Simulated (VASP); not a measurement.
```
BaF2
1.0
    0.00000     3.03674     3.08072
    3.10510     0.00000     3.08072
    3.10510     3.03674     0.00000
Ba F
1 2
Direct
  0.00000   0.00000   0.00000
  0.25000   0.25000   0.25000
  0.74590   0.75410   0.75410
```

The base run (VASP): PBE GGA, plane waves, VASP's PBE PAW potentials (set 64). Run with 520 eV cut-off, 6×6×6 Γ-centred mesh, Gaussian smearing of 0.050 eV, potentials Ba_sv F.

One setting is varied; ΔE counts from the base run. The base run took about 20 core-seconds. The timings are rough (shared machines, no repeats); factors under 2 mean little.

| setting | cost over the base run | electronic steps | ΔE (meV/atom) |
|---|---|---|---|
| base run | reference | 13 | 0.0 |
| AMIX = 0.2, BMIX = 1.0, IMIX = 4 | within a factor of 2 | 15 | 0.0 |
| AMIX = 0.2, BMIX = 3.0, IMIX = 4 | within a factor of 2 | 19 | 0.0 |
| AMIX = 0.1, BMIX = 0.0001, IMIX = 1 | about 4 times | 64 | 0.0 |

Left out are runs that failed, have no time on record or changed the cell.

The compound is BaF2 in the fluorite structure. The cell was not relaxed at this level, it is distorted from the ideal structure.
